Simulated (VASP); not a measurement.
All values below come from PBE GGA, VASP's PBE PAW potentials (set 64) (plane waves; VASP).

Input for VASP

### POSCAR
```
NbC
1
    0.0000000000     2.2186647014     2.2186647014
    2.2186647014     0.0000000000     2.2186647014
    2.2186647014     2.2186647014     0.0000000000
Nb C
1 1
Direct
  0.0000000000   0.0000000000   0.0000000000
  0.5000000000   0.5000000000   0.5000000000
```

**INCAR**
```
SYSTEM = NbC
PREC = Accurate
ENCUT = 520
EDIFF = 1E-7
NELM = 100
ALGO = Normal
LREAL = .FALSE.
LASPH = .TRUE.
ISMEAR = 1
SIGMA = 0.1
GGA = PE
LMAXMIX = 4
LWAVE = .FALSE.
LCHARG = .FALSE.
ISIF = 2
```

**KPOINTS**
```
Automatic mesh
0
gamma
14 14 14
```

POTCAR, in this order: Nb_sv C (PBE.64 set). Program: vasp_std.

### Question
What does the run give for the energy per atom (σ→0), pressure, band gap (on the k-mesh)?

### Answer

* **energy per atom (σ→0)**: -10262 meV/atom
* **band gap (on the k-mesh)**: none (metal, semimetal or under 0.01 eV)
* **pressure**: 9.79 GPa

**OSZICAR**
```
...
DAV:   9    -0.205245529280E+02    0.27360E-02   -0.25659E-02  3608   0.116E+00    0.310E-01
DAV:  10    -0.205248190872E+02   -0.26616E-03   -0.13853E-03  3488   0.491E-01    0.112E-01
DAV:  11    -0.205247202305E+02    0.98857E-04   -0.63531E-04  3116   0.190E-01    0.247E-02
DAV:  12    -0.205247200394E+02    0.19109E-06   -0.33318E-05  3544   0.760E-02    0.741E-03
DAV:  13    -0.205247196274E+02    0.41203E-06   -0.16105E-06  3636   0.120E-02    0.468E-03
DAV:  14    -0.205247197896E+02   -0.16219E-06   -0.10309E-06  3916   0.116E-02    0.148E-03
DAV:  15    -0.205247196915E+02    0.98119E-07   -0.13494E-07  2052   0.269E-03
   1 F= -.20524720E+02 E0= -.20524424E+02  d E =-.886319E-03
```

The compound is NbC in the rock salt structure. This cell is one point of a volume scan, at 0.97 of the reference volume. The electron count is odd and the run is not spin-polarised, which forces a metal.
